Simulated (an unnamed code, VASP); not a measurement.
## Cross-check of SiW20 (S3(111) boundary in bcc W with Si (substitutional)) between VASP and the unnamed code

Aim: how closely do two programs agree when they are given the same cell, functional and k mesh? Of the first pair: The structure shown is the start of the unnamed-code relaxation below; VASP solves that cell, so the two are compared at the walk's first step.

Calculated with the unnamed code; plane waves, with VASP 6.6.1 beside it; PBE.

## (1) The starting structure

The cell holds 21 atoms: 20 W and 1 Si. Its edges and angles: a = 4.476 Å, b = 4.476 Å, c = 30.186 Å, α = 90.0°, β = 90.0°, γ = 120.0°. It derives from W. As first built, before any earlier steps moved the atoms or strained the cell (in the runner's words): plane [1, 1, 1]; removed 2; opened 0. Vacuum lies along c.

## (2) the unnamed code: relaxation, PBE

The unnamed code runs on its PAW soft_1 files.

The two programs are compared at the cell with which this relaxation starts, whose forces are those of its first step.

The input, input.yaml:

```yaml
crystal:
  lattice:
    - [4.4757030822, 0.0, 0.0]
    - [-2.2378515411, 3.876072569, 0.0]
    - [0.0, 0.0, 30.185580386]
  atoms:
    - { symbol: W, position: [0.0, 1.0e-10, 0.1656420031] }
    - { symbol: W, position: [0.3333333334, 0.6666666667, 0.195908079] }
    - { symbol: W, position: [0.6666666667, 0.3333333334, 0.2261741548] }
    - { symbol: W, position: [0.0, 1.0e-10, 0.2564402307] }
    - { symbol: W, position: [0.3333333334, 0.6666666667, 0.2867063066] }
    - { symbol: W, position: [0.6666666667, 0.3333333334, 0.3169723824] }
    - { symbol: W, position: [0.0, 0.0, 0.3472384583] }
    - { symbol: W, position: [0.3333333333, 0.6666666667, 0.3775045342] }
    - { symbol: W, position: [0.6666666667, 0.3333333333, 0.40777061] }
    - { symbol: Si, position: [0.0, 0.0, 0.4380366859] }
    - { symbol: W, position: [0.3333333333, 0.6666666667, 0.4985688376] }
    - { symbol: W, position: [0.0, 0.0, 0.5288349135] }
    - { symbol: W, position: [0.6666666667, 0.3333333334, 0.5591009894] }
    - { symbol: W, position: [0.3333333334, 0.6666666667, 0.5893670652] }
    - { symbol: W, position: [0.0, 1.0e-10, 0.6196331411] }
    - { symbol: W, position: [0.6666666667, 0.3333333334, 0.6498992169] }
    - { symbol: W, position: [0.3333333334, 0.6666666667, 0.6801652928] }
    - { symbol: W, position: [0.0, 1.0e-10, 0.7104313687] }
    - { symbol: W, position: [0.6666666667, 0.3333333334, 0.7406974445] }
    - { symbol: W, position: [0.3333333334, 0.6666666668, 0.7709635204] }
    - { symbol: W, position: [1.0e-10, 1.0e-10, 0.8012295963] }
kpoints:
  mp_grid: { grid: [6, 6, 1] }
hamiltonian:
  xc: pbe
  pseudopotentials: { kind: paw, paw: { folder: soft_1 } }
scf:
  occupations: { method: fermi_dirac, width: 0.1 }
relax:
  f_tol: 0.03
  max_steps: 80
  constraints: [{ sites: [0, 1, 2, 3] }]
```

The run is started by

```console
> dft run input.yaml --threads 4 --pin off --max-ram 15360MiB --backend cpu --events-out ev --progress --plain --runs-dir out
```

Numbers of over 12 decimals in the logs are rounded to 6 here.

Output:

```text
Engine: dft, aarch64-unknown-linux-gnu
Pseudopotentials: kind: paw
Pseudopotential: W, paw, valence charge 14, recommended cutoff 420 eV (normal), soft_1/W.paw
Pseudopotential: Si, paw, valence charge 4, recommended cutoff 420 eV (normal), soft_1/Si.paw
Functional definition: PBE
  parameter kappa = 0.804
  parameter beta = 0.066725
  exchange = pbe_x(kappa = kappa, mu = beta*pi^2/3)
  correlation = pbe_c(beta = beta)
Crystal: 21 atoms, lattice volume = 523.664 Å³
Basis set: ecut = 420 eV, 10271 PW (Γ), exchange–correlation on 60×60×432 points (8 copies of the dense FFT grid, shifted against one another)
Bands: 171, of which v1, the nominal top of the filled ones, is band 142 counted from 1 (141 counted from 0)
Symmetry: 6 space group operations
Space group: P3m1 (ITA 156), of the structure as read, at distance tolerance 8.1e-5 Å
k-points: 7 of 36 (time reversal used)
Non-local potential: W, projectors of the file, l = 0: 3, l = 1: 2, l = 2: 2, l = 3: 1
Non-local potential: Si, projectors of the file, l = 0: 2, l = 1: 2, l = 2: 1
PAW form: soft (Blöchl's): semilocal exchange-correlation on the pseudo side does not see the compensation charge
PAW one-centre angular grid: W, 590 points (default); XC on 64 Gauss nodes
PAW one-centre angular grid: Si, 110 points (default); XC on 64 Gauss nodes
Initial density: superposition of atomic densities (neutral atoms: chi_scale 0, normalization atom)
Initial wavefunctions: pseudopotential atomic-orbital guess
Functional: x = pbe(κ = 0.804, μ = 0.219515), c = pbe(β = 0.066725)
SCF iter   1: F=—  HF=-208351.799691 eV  |F-HF|=—  |Δ(HF+E_count)|=         —  Δρ=5.59e-2  dr2=1.04e2  ethr=3.10e-3  ⟨swp⟩=8.9  Hψ=5240  notcnv=0
preconditioner: auto → LDOS  [metal: Δε(μ)=0.028 eV  Ē_g=5.052 eV  σ=0.100 eV  W_gap=0.07  n_scr=124 (ndim 8)  ℏωp=18.1 eV  f_vac=0.271  D(μ)=15.02/eV (n_scr^D=110)  β→1.0]
SCF iter   2: F=—  HF=-208348.921625 eV  |F-HF|=—  |Δ(HF+E_count)|=    2.88e0  Δρ=5.06e-2  dr2=1.64e2  ethr=3.10e-3  ⟨swp⟩=7.1  Hψ=3935  notcnv=0  defer=1
SCF iter   3: F=—  HF=-208342.927856 eV  |F-HF|=—  |Δ(HF+E_count)|=    5.99e0  Δρ=1.23e-2  dr2=2.91e0  ethr=3.10e-3  ⟨swp⟩=4.7  Hψ=2652  notcnv=0  defer=3
SCF iter   4: F=—  HF=-208342.623558 eV  |F-HF|=—  |Δ(HF+E_count)|=   3.04e-1  Δρ=3.76e-3  dr2=1.44e-1  ethr=1.03e-3  ⟨swp⟩=4.6  Hψ=2341  notcnv=0
SCF iter   5: F=—  HF=-208342.609277 eV  |F-HF|=—  |Δ(HF+E_count)|=   1.43e-2  Δρ=2.28e-3  dr2=9.59e-2  ethr=5.09e-5  ⟨swp⟩=3.1  Hψ=2020  notcnv=0
SCF iter   6: F=—  HF=-208342.604093 eV  |F-HF|=—  |Δ(HF+E_count)|=   5.18e-3  Δρ=6.31e-4  dr2=8.18e-3  ethr=3.38e-5  ⟨swp⟩=2.0  Hψ=1512  notcnv=0
SCF iter   7: F=—  HF=-208342.605150 eV  |F-HF|=—  |Δ(HF+E_count)|=   1.06e-3  Δρ=2.34e-4  dr2=9.93e-4  ethr=2.88e-6  ⟨swp⟩=2.7  Hψ=1720  notcnv=0
SCF iter   8: F=—  HF=-208342.605168 eV  |F-HF|=—  |Δ(HF+E_count)|=   1.77e-5  Δρ=9.95e-5  dr2=3.10e-4  ethr=3.50e-7  ⟨swp⟩=2.6  Hψ=1692  notcnv=0
SCF iter   9: F=—  HF=-208342.605159 eV  |F-HF|=—  |Δ(HF+E_count)|=   8.40e-6  Δρ=4.24e-5  dr2=3.96e-5  ethr=1.09e-7  ⟨swp⟩=2.0  Hψ=1624  notcnv=0
SCF iter  10: F=-208342.605157 eV  HF=-208342.605157 eV  |F-HF|=3.31e-7  |Δ(HF+E_count)|=   2.06e-6  Δρ=1.65e-5  dr2=2.62e-6  ethr=7.92e-9  ⟨swp⟩=5.0  Hψ=3603  notcnv=0
SCF 1 converged in 10 iterations: F = -208342.605157 eV  dr2 = 2.62e-6
  greatest PAW one-centre occupation: 0.999 electrons in one spin orbital (limit 2), on the W atom at site 1 (counted from 0), in its partial waves of l = 0
relax step   1: F+E_penalty+E_count = -208342.60515690 eV  Δ(F+E_penalty+E_count) = +0.000e0 eV  max|allowed force component| = 2.300e0 eV/Å  Δτ_max = 0.0000 Å  (10 SCF iters, dr2 threshold 2.25e-5 eV, accepted)
[...]
relax step   6: F+E_penalty+E_count = -208344.69157146 eV  Δ(F+E_penalty+E_count) = -1.474e-1 eV  max|allowed force component| = 1.875e-1 eV/Å  Δτ_max = 0.1939 Å  (7 SCF iters, dr2 threshold 3.26e-5 eV, accepted)
[...]
relax step   7: F+E_penalty+E_count = -208344.74989035 eV  Δ(F+E_penalty+E_count) = -5.832e-2 eV  max|allowed force component| = 1.124e-1 eV/Å  Δτ_max = 0.1936 Å  (7 SCF iters, dr2 threshold 1.54e-5 eV, accepted)
[...]
relax step   8: F+E_penalty+E_count = -208344.74868488 eV  Δ(F+E_penalty+E_count) = +1.205e-3 eV  max|allowed force component| = 9.530e-2 eV/Å  Δτ_max = 0.0353 Å  (6 SCF iters, dr2 threshold 4.54e-6 eV, rejected (line search))
[...]
relax step   9: F+E_penalty+E_count = -208344.75157203 eV  Δ(F+E_penalty+E_count) = -1.682e-3 eV  max|allowed force component| = 7.427e-3 eV/Å  Δτ_max = 0.0119 Å  (7 SCF iters, accepted)
SCF converged after 7 iterations
Free energy (F): -208344.751572 eV
Harris-Foulkes:  -208344.751572 eV  (|F-HF|=4.57e-9)
Internal energy: -208344.270332 eV  (E = F + TS)
E sigma→0 (E₀):  -208344.510952 eV
Entropy (-TS):   -0.481240 eV (-22.916 meV/atom)
Fermi energy:    12.379637 eV
--- Per-component energies (eV) ---
  E_band       = -4421.749829
  E_kinetic    = 8456.204230
  E_local      = -266240.574426  (includes V_loc(G=0)·N_el)
  E_nonlocal   = -481.790316
  E_hartree    = 130875.624636
  E_xc         = -5397.095584
  E_vxc        = -4656.825241  (∫ρ·V_xc dr)
  E_paw        = -172067.602930  (= ΣΔE_a)
  E_vpaw       = -3249.971168  (= ΣTr[D̂ρ^β])
  E_aug_tail   = 0.003004  (compensation charges beyond the density's cutoff)
  E_ewald      = 96510.961054
  E_smearing   = -0.481240  (= −TS)
  E_closure    = -0.000000  (closes the sum)
  Σ components = -208344.751572   (vs F -208344.751572, Δ=0.00e0)
--- Forces (eV/Å), atoms counted from 1 ---
  atom   1  W      0.00000000     0.00000000     2.33815054
  atom   2  W      0.00000000    -0.00000000     0.03820288
  atom   3  W     -0.00000000    -0.00000000    -1.36442974
  atom   4  W     -0.00000000    -0.00000000    -1.00729253
  atom   5  W      0.00000000    -0.00000000    -0.00742658
  atom   6  W      0.00000000     0.00000000    -0.00600012
  atom   7  W     -0.00000000    -0.00000000     0.00441041
  atom   8  W      0.00000000     0.00000000     0.00580725
  atom   9  W      0.00000000     0.00000000     0.00038951
  atom  10  Si     0.00000000     0.00000000    -0.00079614
  atom  11  W      0.00000000    -0.00000000     0.00568665
  atom  12  W     -0.00000000    -0.00000000     0.00338026
  atom  13  W      0.00000000     0.00000000    -0.00333760
  atom  14  W      0.00000000     0.00000000    -0.00355020
  atom  15  W     -0.00000000    -0.00000000    -0.00066472
  atom  16  W      0.00000000     0.00000000    -0.00555134
  atom  17  W      0.00000000    -0.00000000     0.00425277
  atom  18  W      0.00000000     0.00000000    -0.00165120
  atom  19  W      0.00000000    -0.00000000     0.00115985
  atom  20  W      0.00000000    -0.00000000    -0.00149917
  atom  21  W      0.00000000     0.00000000     0.00077259
  max |Σ_I F_I| component: 1.33e-5 eV/Å
--- Relaxed structure (9 steps of the walk, 8 accepted, 0 SCFs on fresh bases) ---
  F+E_penalty+E_count = -208344.75157203 eV   max|allowed force component| = 7.427e-3 eV/Å
  atoms:
    - { symbol: W, position: [8.569479121237499e-19, -3.622432035228994e-18, 0.165642] }
    - { symbol: W, position: [0.333333, 0.666667, 0.195908] }
    - { symbol: W, position: [0.666667, 0.333333, 0.226174] }
    - { symbol: W, position: [8.569479121237499e-19, -3.622432035228994e-18, 0.256440] }
    - { symbol: W, position: [0.333333, 0.666667, 0.286610] }
    - { symbol: W, position: [0.666667, 0.333333, 0.318875] }
    - { symbol: W, position: [-6.680977960155555e-18, 0, 0.346009] }
    - { symbol: W, position: [0.333333, 0.666667, 0.380696] }
    - { symbol: W, position: [0.666667, 0.333333, 0.412481] }
    - { symbol: Si, position: [-1.7834062470338584e-17, 0, 0.426797] }
    - { symbol: W, position: [0.333333, 0.666667, 0.471421] }
    - { symbol: W, position: [-3.0940005216150097e-17, 0, 0.505833] }
    - { symbol: W, position: [0.666667, 0.333333, 0.532657] }
    - { symbol: W, position: [0.333333, 0.666667, 0.563193] }
    - { symbol: W, position: [-2.6297334306085736e-17, -3.6224320352289964e-18, 0.595262] }
    - { symbol: W, position: [0.666667, 0.333333, 0.625195] }
    - { symbol: W, position: [0.333333, 0.666667, 0.656302] }
    - { symbol: W, position: [-2.635308759299922e-17, -3.622432035228998e-18, 0.686010] }
    - { symbol: W, position: [0.666667, 0.333333, 0.721271] }
    - { symbol: W, position: [0.333333, 0.666667, 0.745204] }
    - { symbol: W, position: [-4.002809174892193e-17, 2.058346038690962e-18, 0.769486] }
```

The job ended after 2.7 min (4 threads of Arm Neoverse V1, shared host; peak memory 1.9 GiB).

The column dr2 measures how far the density is from self-consistency, as an energy; F and HF (Harris–Foulkes) agree once it is small.

(Part 1 of 3 ends here.)

[Lines on the potential files, build, host, timing and source positions are cut from VASP's logs without a mark.]

[Logs are printed without paths, hosts, clocks, repeated set-up lines and the standing remarks that a program may print on its own settings, such as how far it seeks lower states.]

[Hosts, paths, dates, database ids (printed as entryN), source tags and the programs' standing remarks are cut or masked in the printed files.]

[VASP runs that did not converge can be left out without a line of their own.]
